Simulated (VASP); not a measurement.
These are LDA (Ceperley-Alder, Perdew-Zunger), VASP's LDA PAW potentials (set 64) (plane waves; VASP) values from a deliberately coarse set-up, whose numerical errors come on top of the method's own.

Input for VASP

**INCAR**
```
SYSTEM = CsPbBr3
PREC = Accurate; ENCUT = 150; LREAL = .FALSE.
LASPH = .TRUE.
EDIFF = 1E-03; NELM = 100; ALGO = Normal
LMAXMIX = 4
ISMEAR = 1; SIGMA = 0.5
ISIF = 2
LWAVE = .FALSE.; LCHARG = .FALSE.
```

File POSCAR:
```
CsPbBr3
1
    5.9486300000     0.0000000000     0.0000000000
    0.0000000000     5.9486300000     0.0000000000
    0.0000000000     0.0000000000    20.9229000000
Cs Pb Br
2 2 6
Direct
  0.0166720000  -0.0040550000   0.4293760000
 -0.0005170000   0.0071060000   0.7127250000
  0.5026940000   0.4964730000   0.2866890000
  0.5004980000   0.4958700000   0.5710890000
  0.4974810000   0.4979710000   0.4300350000
 -0.0120290000   0.4976710000   0.2848030000
  0.5013740000   0.0128580000   0.2859780000
  0.4921580000   0.4935660000   0.7135900000
  0.0014690000   0.5079630000   0.5702400000
  0.5002010000  -0.0054230000   0.5733200000
```

KPOINTS:
```
Automatic
0
G
8 8 1
```

POTCAR, in this order: Cs_sv Pb_d Br (LDA.64 set). Program: vasp_std.

Output

OSZICAR:
```
       N       E                     dE             d eps       ncg     rms          rms(c)
DAV:   1     0.441469525974E+03    0.44147E+03   -0.20633E+04  4664   0.502E+02
DAV:   2     0.186017982762E+02   -0.42287E+03   -0.41833E+03  4452   0.195E+02
DAV:   3    -0.242566411758E+02   -0.42858E+02   -0.42660E+02  3860   0.632E+01
DAV:   4    -0.252743034094E+02   -0.10177E+01   -0.10146E+01  4304   0.104E+01
DAV:   5    -0.252964307607E+02   -0.22127E-01   -0.22110E-01  4160   0.133E+00    0.167E+01
DAV:   6    -0.230762028810E+02    0.22202E+01   -0.38440E+00  4152   0.142E+01    0.101E+01
DAV:   7    -0.227844084053E+02    0.29179E+00   -0.35194E+00  4396   0.881E+00    0.165E+00
DAV:   8    -0.227121028937E+02    0.72306E-01   -0.55016E-01  4000   0.332E+00    0.506E-01
DAV:   9    -0.227084883263E+02    0.36146E-02   -0.22428E-02  4168   0.535E-01    0.230E-01
DAV:  10    -0.227072865816E+02    0.12017E-02   -0.45987E-03  3608   0.203E-01    0.124E-01
DAV:  11    -0.227075892197E+02   -0.30264E-03   -0.23302E-03  2860   0.164E-01
   1 F= -.22707589E+02 E0= -.22804340E+02  d E =0.290251E+00
```

OUTCAR:
```
------------------------ aborting loop because EDIFF is reached ----------------------------------------
  FORCE on cell =-STRESS in cart. coord.  units (eV):
  Direction    XX          YY          ZZ          XY          YZ          ZX
  --------------------------------------------------------------------------------------
  Total     -145.9320817   -145.8131289   -145.4656067      0.0139436      0.0871029      0.0388319
  in kB     -315.7952307   -315.5378182   -314.7857845      0.0301738      0.1884897      0.0840317
  external PRESSURE =    -315.3729444 kB  Pullay stress =       0.0000000 kB
  volume of cell :      740.38
      direct lattice vectors                 reciprocal lattice vectors
     5.948630000  0.000000000  0.000000000     0.168105934  0.000000000  0.000000000
     0.000000000  5.948630000  0.000000000     0.000000000  0.168105934  0.000000000
     0.000000000  0.000000000 20.922900000     0.000000000  0.000000000  0.047794522
 POSITION                                       TOTAL-FORCE (eV/Angst)
 -----------------------------------------------------------------------------------
      0.09918      5.92451      8.98379         0.010279     -0.003731     -0.109411
      5.94555      0.04227     14.91227         0.013980      0.016475     -0.430503
      2.99034      2.95333      5.99837         0.035872     -0.039752      0.758716
      2.97728      2.94975     11.94884        -0.009171      0.015777      0.625117
      2.95933      2.96225      8.99758        -0.024324      0.013207     -0.576629
      5.87707      2.96046      5.95890         0.005060      0.023432      0.142558
      2.98249      0.07649      5.98349        -0.026759     -0.010462      0.141315
      2.92767      2.93604     14.93037         0.013712     -0.023143     -0.520835
      0.00874      3.02168     11.93107        -0.016607     -0.026121     -0.011151
      2.97551      5.91637     11.99552        -0.002043      0.034317     -0.019177
 -----------------------------------------------------------------------------------
    total drift:                               -0.003570      0.003117     -0.002554
  FREE ENERGIE OF THE ION-ELECTRON SYSTEM (eV)
  ---------------------------------------------------
  free  energy   TOTEN  =       -22.7075892197 eV

  energy  without entropy=      -22.9978401173  energy(sigma->0) =      -22.80433952
```
(Selected blocks of OUTCAR.)

The cut-off of 150 eV is far too low for these potentials, so the total energy and forces are not converged, and the large negative pressure is mostly a Pulay error, which pulls relaxed volumes low. Methfessel-Paxton smearing of 0.5 eV is also unsuited to a gapped material: the difference between the free energy and the energy without entropy is an artefact of it. The cell holds a wide vacuum, so values per volume refer to the whole cell.

The cell is a sheet with vacuum, its atoms slightly displaced and not relaxed, built from a database entry that may be metastable or hypothetical.
